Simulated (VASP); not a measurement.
# LaSe2 (R-3m) in VASP: further runs

Runs on LaSe2. Level: PBEsol. Tasks: relaxation of shape and atoms at fixed volume, single point.

Everything below comes from runs of VASP 6.6.1. Logs are shortened: lines on timing, memory, paths and dates and some standing lists are left out, and cuts for length are marked.

## Step 1: The cell of the first run

It takes space group R-3m (No. 166, trigonal). Conventional cell: a = 4.895 Å, b = 4.895 Å, c = 12.023 Å, α = 90.00°, β = 90.00°, γ = 120.00°. La (site symmetry -3m) has 8 Se at 3.00 Å within 3.9 Å. Se (site symmetry 3m) has 4 La at 3.00 Å and 6 Se at 3.46 to 3.47 Å within 3.9 Å.

## Step 2: Relaxation of shape and atoms at fixed volume, PBEsol (27.72 Å³/atom)

The input, INCAR:

```
PREC     = Accurate       # precision mode
ENCUT    = 600            # plane-wave cutoff, eV
EDIFF    = 1E-6           # SCF threshold, eV
ISMEAR   = 0              # smearing method
SIGMA    = 0.05           # smearing width, eV
LREAL    = False          # projectors in reciprocal space
LASPH    = True           # aspherical terms in the spheres
NELM     = 80             # most SCF steps
ALGO     = Normal         # electronic algorithm
ISIF     = 4              # what is computed and relaxed
LWAVE    = False          # write WAVECAR
LCHARG   = False          # write CHGCAR
GGA      = PS             # functional
IBRION   = 2              # ionic algorithm
NSW      = 60             # ionic steps
EDIFFG   = -0.01          # ionic threshold
```

The input, KPOINTS:

```
regular mesh
0
Gamma
  8 8 8
```

The input, POSCAR:

```
LaSe2
1.0
    2.4475103681      1.4130707699      4.0077521712
   -2.4475103681      1.4130707699      4.0077521712
    0.0000000000     -2.8261415398      4.0077521712
La Se
1 2
Direct
    0.0000000000      0.0000000000      0.0000000000
    0.2497250149      0.2497250149      0.2497250149
    0.7502749851      0.7502749851      0.7502749851
```

Potentials or basis: VASP PAW PBE potentials, release 64 (La, Se).

Command:

```bash
$ cat potpaw_PBE.64/La/POTCAR potpaw_PBE.64/Se/POTCAR > POTCAR
$ mpirun -np 1 vasp_std > vasp.out
```

OUTCAR:

```text
PREC = Accurate
   ENCUT = 600
   EDIFF = 1E-6
   ISMEAR = 0
   LREAL = False
   LASPH = True
   NELM = 80
   ISIF = 4
   GGA = PS
   IBRION = 2
   NSW = 60
   EDIFFG = -0.01

 ion  position               nearest neighbor table
   1  0.000  0.000  0.000-   3 3.00   3 3.00   2 3.00   2 3.00   3 3.00   2 3.00   3 3.00   2 3.00

   2  0.250  0.250  0.250-   1 3.00   1 3.00   1 3.00   1 3.00
   3  0.750  0.750  0.750-   1 3.00   1 3.00   1 3.00   1 3.00

  LATTYP: Found a trigonal (rhomboedric) cell.
 ALAT       =     4.9039936244
 COS(alpha) =     0.5018280365

  Lattice vectors:

 A1 = (   2.4475103681,   1.4130707699,   4.0077521712)
 A2 = (  -2.4475103681,   1.4130707699,   4.0077521712)
 A3 = (   0.0000000000,  -2.8261415398,   4.0077521712)

Analysis of symmetry for initial positions (statically):
=====================================================================
 Subroutine PRICEL returns:
 Original cell was already a primitive cell.

 Routine SETGRP: Setting up the symmetry group for a
 trigonal (rhombohedral) supercell.

 Subroutine GETGRP returns: Found 12 space group operations
 (whereof 12 operations were pure point group operations)
 out of a pool of 12 trial point group operations.

The static configuration has the point symmetry D_3d.

Analysis of symmetry for dynamics (positions and initial velocities):
=====================================================================
 Subroutine PRICEL returns:
 Original cell was already a primitive cell.

 Routine SETGRP: Setting up the symmetry group for a
 trigonal (rhombohedral) supercell.

 Subroutine GETGRP returns: Found 12 space group operations
 (whereof 12 operations were pure point group operations)
 out of a pool of 12 trial point group operations.

The dynamic configuration has the point symmetry D_3d.

 Subroutine INISYM returns: Found 12 space group operations
 (whereof 12 operations are pure point group operations),
 and found     1 'primitive' translations

----------------------------------------------------------------------------------------

                                     Primitive cell

  volume of cell :      83.1650

  direct lattice vectors                    reciprocal lattice vectors
     2.447510368  1.413070770  4.007752171     0.204289227  0.117946440  0.083172142
    -2.447510368  1.413070770  4.007752171    -0.204289227  0.117946440  0.083172142
     0.000000000 -2.826141540  4.007752171     0.000000000 -0.235892880  0.083172142

  length of vectors
     4.903993624  4.903993624  4.903993624     0.250126080  0.250126080  0.250126080

  position of ions in fractional coordinates (direct lattice)
     0.000000000  0.000000000  0.000000000
     0.249725015  0.249725015  0.249725015
     0.750274985  0.750274985  0.750274985

  ion indices of the primitive-cell ions
   primitive index   ion index
                 1           1
                 2           2
                 3           3

----------------------------------------------------------------------------------------

 KPOINTS: regular mesh

Automatic generation of k-mesh.
 Grid dimensions read from file:
 generate k-points for:    8    8    8

 Generating k-lattice:

  Cartesian coordinates                     Fractional coordinates (reciprocal lattice)
     0.025536153  0.014743305  0.010396518     0.125000000 -0.000000000  0.000000000
    -0.025536153  0.014743305  0.010396518    -0.000000000  0.125000000  0.000000000
     0.000000000 -0.029486610  0.010396518     0.000000000  0.000000000  0.125000000

  Length of vectors
     0.031265760  0.031265760  0.031265760

  Shift w.r.t. Gamma in fractional coordinates (k-lattice)
     0.000000000  0.000000000  0.000000000

 Subroutine IBZKPT returns following result:
 ===========================================

 Found     65 irreducible k-points:

 Following reciprocal coordinates:
            Coordinates               Weight
  0.000000  0.000000  0.000000      1.000000
  0.125000 -0.000000  0.000000      6.000000
  0.250000 -0.000000  0.000000      6.000000
  0.375000 -0.000000 -0.000000      6.000000
  0.500000 -0.000000  0.000000      3.000000
  0.125000  0.125000  0.000000      6.000000
[... 16 lines left out ...]
  0.250000  0.125000  0.125000      6.000000
  0.375000  0.125000  0.125000      6.000000
 [... further k-points ...]
   k-points           NKPTS =     65   k-points in BZ     NKDIM =     65   number of bands    NBANDS=     15
   number of dos      NEDOS =    301   number of ions     NIONS =      3
   total plane-waves  NPLWV =  64000
   dimension x,y,z NGX =    40 NGY =   40 NGZ =   40
   dimension x,y,z NGXF=    80 NGYF=   80 NGZF=   80
   ions per type =               1   2
   NGX,Y,Z   is equivalent  to a cutoff of  13.56, 13.56, 13.56 a.u.
   NGXF,Y,Z  is equivalent  to a cutoff of  27.12, 27.12, 27.12 a.u.
 SYSTEM =  unknown system
   PREC   = accura    normal or accurate (medium, high low for compatibility)
   ISTART =      0    job   : 0-new  1-cont  2-samecut
   ICHARG =      2    charge: 1-file 2-atom 10-const
   ISPIN  =      1    spin polarized calculation?
   LNONCOLLINEAR =      F non collinear calculations
   LSORBIT =      F    spin-orbit coupling
   LASPH  =      T    aspherical Exc in radial PAW
   ENCUT  =  600.0 eV  44.10 Ry    6.64 a.u.   9.79  9.79  9.79*2*pi/ulx,y,z
   NELM   =     80;   NELMIN=  2; NELMDL= -5     # of ELM steps
   EDIFF  = 0.1E-05   stopping-criterion for ELM
   LREAL  =      F    real-space projection
   EDIFFG = -.1E-01   stopping-criterion for IOM
   NSW    =     60    number of steps for IOM
   IBRION =      2    ionic relax: 0-MD 1-quasi-New 2-CG
   NFREE  =      1    steps in history (QN), initial steepest desc. (CG)
   ISIF   =      4    stress and relaxation
   ISYM   =      2    0-nonsym 1-usesym 2-fastsym
   POTIM  = 0.5000    time-step for ionic-motion
   TEBEG  =    0.0;   TEEND  =   0.0 temperature during run
   PSTRESS=    0.0 pullay stress
   NELECT =      23.0000    total number of electrons
   NUPDOWN=      -1.0000    fix difference up-down
   EMIN   =  10.00;   EMAX   =-10.00  energy-range for DOS
   EFERMI =   0.00;   METHOD = LEGACY
   ISMEAR =     0;   SIGMA  =   0.05  broadening in eV -4-tet -1-fermi 0-gaus
   EFERMI_NEDOS =   21; number of points for ismear=-14 and -15
   IALGO  =     38    algorithm
   IMIX   =      4    mixing-type and parameters
     AMIX     =   0.40;   BMIX     =  1.00
     AMIX_MAG =   1.60;   BMIX_MAG =  1.00
  volume/ion in A,a.u.               =      27.72       187.08
  Fermi-wavevector in a.u.,A,eV,Ry     =   1.066606  2.015593 15.478638  1.137648
  Thomas-Fermi vector in A             =   2.202195
   LORBIT       =      0    0 simple, 1 ext, 2 COOP (PROOUT), +10 PAW based schemes
   GGA     = PS    functional components
   LHFCALC =     F    Hartree Fock is set to
   AEXX    =    0.0000 exact exchange contribution
   IVDW    =     0    specifies the selected vdW correction
   LEPSILON=     F    determine dielectric tensor
   LRPA    =     F    only Hartree local field effects (RPA)
 conjugate gradient relaxation of ions
 non-spin polarized calculation
 Gauss-broadening in eV      SIGMA  =   0.05
  energy-cutoff  :      600.00
  volume of cell :       83.16
 maximum number of plane-waves:      2790
   NGX = 19   NGY = 19   NGZ = 19

 number of electron      23.0000001 magnetization

 Free energy of the ion-electron system (eV)
  ---------------------------------------------------
  ext. energy  EPLUGINS =         0.00000000
  ---------------------------------------------------
  free energy    TOTEN  =       -17.34232473 eV

  energy without entropy =      -17.33658569  energy(sigma->0) =      -17.33945521

 E-fermi :   4.5317     XC(G=0):  -9.5798

 val. band max:        4.5248376913   @ k =  -0.3750   0.3750   0.3750
 cond. band min:       4.5815798961   @ k =   0.3750   0.1250   0.1250
 fundamental gap:      0.0567422048
 Fermi energy:         4.5316696886

 k-point     1 :       0.0000    0.0000    0.0000
  band No.  band energies     occupation
      1     -26.9356      2.00000
      2     -10.7199      2.00000
      3     -10.7192      2.00000
      4     -10.7192      2.00000
      5      -8.0340      2.00000
      6      -6.2887      2.00000
      7       1.1338      2.00000
      8       1.1444      2.00000
      9       1.1444      2.00000
     10       4.6288      0.00602
     11       4.6288      0.00602
     12       4.6387      0.00248
     13       7.0711      0.00000
     14       7.0711      0.00000
     15       8.0288      0.00000

 k-point     2 :       0.1250   -0.0000    0.0000
  band No.  band energies     occupation
      1     -26.9335      2.00000
      2     -10.8221      2.00000
      3     -10.7261      2.00000
      4     -10.7256      2.00000
      5      -7.8554      2.00000
      6      -6.3834      2.00000
      7       1.2361      2.00000
      8       1.2445      2.00000
      9       1.4263      2.00000
     10       4.3284      2.00000
     11       4.3855      1.99996
     12       4.3910      1.99993
     13       7.3310      0.00000
     14       7.3314      0.00000
     15       8.0308      0.00000
[... 365 lines left out ...]
      3     -10.7613      2.00000
      4     -10.7300      2.00000
      5      -7.6090      2.00000
      6      -6.5048      2.00000
      7       1.3185      2.00000
      8       1.4445      2.00000
      9       1.8816      2.00000
     10       3.6766      2.00000
     11       3.8333      2.00000
     12       4.7432      0.00000
     13       7.3893      0.00000
     14       7.6728      0.00000
     15       8.0206      0.00000

 k-point    24 :       0.3750    0.1250    0.1250
  band No.  band energies     occupation
      1     -26.9256      2.00000
      2     -11.0976      2.00000
      3     -10.8099      2.00000
      4     -10.7452      2.00000
      5      -7.2850      2.00000
      6      -6.6124      2.00000
      7       1.4846      2.00000
      8       1.7944      2.00000
      9       2.6319      2.00000
     10       3.0037      2.00000
     11       3.3778      2.00000
     12       4.5816      0.15805
     13       7.5779      0.00000
     14       7.7728      0.00000
     15       7.8429      0.00000

 [... further k-points ...]

------------------------ aborting loop because EDIFF is reached ----------------------------------------

  FORCE on cell =-STRESS in cart. coord.  units (eV):
  Direction    XX          YY          ZZ          XY          YZ          ZX
  --------------------------------------------------------------------------------------
  -------------------------------------------------------------------------------------
  Total        1.3610600      1.3610600      1.3385862      0.0000000      0.0000000      0.0000000
  in kB       26.2208822     26.2208822     25.7879233      0.0000000      0.0000000      0.0000000
  external PRESSURE =      26.0765626 kB  Pullay stress =       0.0000000 kB

 VOLUME and BASIS-vectors are now :
 -----------------------------------------------------------------------------
  energy-cutoff  :      600.00
  volume of cell :       83.16
      direct lattice vectors                 reciprocal lattice vectors
     2.447510368  1.413070770  4.007752171     0.204289227  0.117946440  0.083172142
    -2.447510368  1.413070770  4.007752171    -0.204289227  0.117946440  0.083172142
     0.000000000 -2.826141540  4.007752171     0.000000000 -0.235892880  0.083172142

 POSITION                                       TOTAL-FORCE (eV/Angst)
 -----------------------------------------------------------------------------------
      0.00000      0.00000      0.00000        -0.000000      0.000000     -0.000000
      0.00000      0.00000      3.00251         0.000000     -0.000000     -0.000031
      0.00000      0.00000      9.02075         0.000000      0.000000      0.000031
 -----------------------------------------------------------------------------------
    total drift:                               -0.000000     -0.000000      0.000000

  FREE ENERGIE OF THE ION-ELECTRON SYSTEM (eV)
  ---------------------------------------------------
  free  energy   TOTEN  =       -17.3423247268 eV

  energy  without entropy=      -17.3365856894  energy(sigma->0) =      -17.33945521

 reached required accuracy - stopping structural energy minimisation
```

It took 4.2 min on 1 thread of Intel Xeon 8259CL, shared host; peak memory 0.33 GiB.

Results:

- Free energy: -17.3423 eV
- Pressure after relaxing: 2.6 GPa
- Band gap on the k mesh: zero (an odd number of electrons rules out a gap without spin polarisation)

Final structure:
```
La Se
1.0
     2.44751    1.41307    4.00775
    -2.44751    1.41307    4.00775
     0.00000   -2.82614    4.00775
La Se
1 2
Direct
  0.00000 0.00000 0.00000
  0.24973 0.24973 0.24973
  0.75028 0.75028 0.75028
```

Caveat: the PAW data sets were made with another functional, which shifts forces and pressure a little; spin-orbit coupling is left out, which moves the levels of the heavy elements.

## Step 3: Relaxation of shape and atoms at fixed volume, PBEsol (28.30 Å³/atom)

This run uses another cell than the first one, of 28.30 Å³/atom.

The input, INCAR:

```
ALGO = Normal
EDIFF = 1E-6
EDIFFG = -0.01
ENCUT = 600
GGA = PS
IBRION = 2
ISIF = 4
ISMEAR = 0
LASPH = T
LCHARG = F
LREAL = F
LWAVE = F
NELM = 60
NSW = 60
PREC = Accurate
SIGMA = 0.05
```

The input, KPOINTS:

```
k-points
0
Gamma
  8 8 8
```

The input, POSCAR:

```
LaSe2
1.0
    2.4643902834      1.4228163935      4.0353927148
   -2.4643902834      1.4228163935      4.0353927148
    0.0000000000     -2.8456327870      4.0353927148
La Se
1 2
Direct
    0.0000000000      0.0000000000      0.0000000000
    0.2497250149      0.2497250149      0.2497250149
    0.7502749851      0.7502749851      0.7502749851
```

Potentials or basis: VASP PAW PBE potentials, release 64 (La, Se).

Command:

```bash
$ cat potpaw_PBE.64/La/POTCAR potpaw_PBE.64/Se/POTCAR > POTCAR
$ mpirun -np 1 vasp_std > vasp.out
```

Wall time 4.7 min (1 thread of Intel Xeon 8259CL, shared host); peak memory 0.34 GiB.

Results (log left out):

- Free energy: -17.3632 eV
- Pressure after relaxing: 1.3 GPa
- Band gap on the k mesh: zero (an odd number of electrons rules out a gap without spin polarisation)

Final structure:
```
CELL_PARAMETERS angstrom
2.46439 1.42282 4.03539
-2.46439 1.42282 4.03539
0.00000 -2.84563 4.03539
ATOMIC_POSITIONS crystal
La 0.00000 0.00000 0.00000
Se 0.24973 0.24973 0.24973
Se 0.75028 0.75028 0.75028
```

Levels at points of the mesh, in eV from the Fermi level:
| k point | band 8 | band 9 | band 10 | band 11 | band 12 | band 13 | band 14 | band 15 |
| --- | --- | --- | --- | --- | --- | --- | --- | --- |
| (0.00, 0.00, 0.00) | -3.29 | -3.29 | 0.10 | 0.10 | 0.11 | 2.56 | 2.56 | 3.42 |
| (0.50, 0.00, 0.00) | -2.53 | -1.62 | -1.52 | -0.99 | -0.97 | 3.08 | 3.24 | 3.31 |
| (0.50, 0.50, 0.00) | -2.17 | -2.16 | -0.40 | -0.39 | 0.57 | 2.72 | 3.08 | 3.29 |
| (0.50, 0.50, 0.50) | -2.52 | -1.62 | -1.51 | -0.99 | -0.99 | 3.08 | 3.27 | 3.31 |

Caveat: the PAW data sets were made with another functional, which shifts forces and pressure a little; spin-orbit coupling is left out, which moves the levels of the heavy elements.

(Continued in part 2 of 2.)

The gap in the log of VASP goes by the Fermi energy; the results here count the filled bands.